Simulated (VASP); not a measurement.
A cell of Al3Sc (L1_2) near equilibrium:

```yaml
crystal:
  lattice:
    - [4.10636, 0.00000, 0.00000]
    - [0.00000, 4.10636, 0.00000]
    - [0.00000, 0.00000, 4.10636]
  atoms:
    - { symbol: Sc, position: [0.00000, 0.00000, 0.00000] }
    - { symbol: Al, position: [0.00000, 0.50000, 0.50000] }
    - { symbol: Al, position: [0.50000, 0.00000, 0.50000] }
    - { symbol: Al, position: [0.50000, 0.50000, 0.00000] }
```

The numbers are results of PBE GGA, VASP's PBE PAW potentials (set 64) (plane waves; VASP), not measurements.

| run | ΔE (meV/atom) | σxx | σyy | σzz | largest shear component, with its sign (GPa) | largest force (eV/Å) |
|---|---|---|---|---|---|---|
| as it is | 0.0 | 0.00 | 0.00 | 0.00 | 0.00 | 0.000 |
| after one change | 1.4 | 0.05 | 0.03 | 0.03 | 0.00 | 0.227 |
Stress is in GPa, positive when the cell is compressed.

Q: Name the change that produced these shifts.
A. atom 4 (Al) moved by -0.200 Å along y
B. atom 4 (Al) moved by -0.200 Å along x
C. isotropic strain of -4.0 %
D. atom 2 (Al) moved by 0.050 Å along x

A: D, atom 2 (Al) moved by 0.050 Å along x

The compound is Al3Sc in the L1_2 structure.
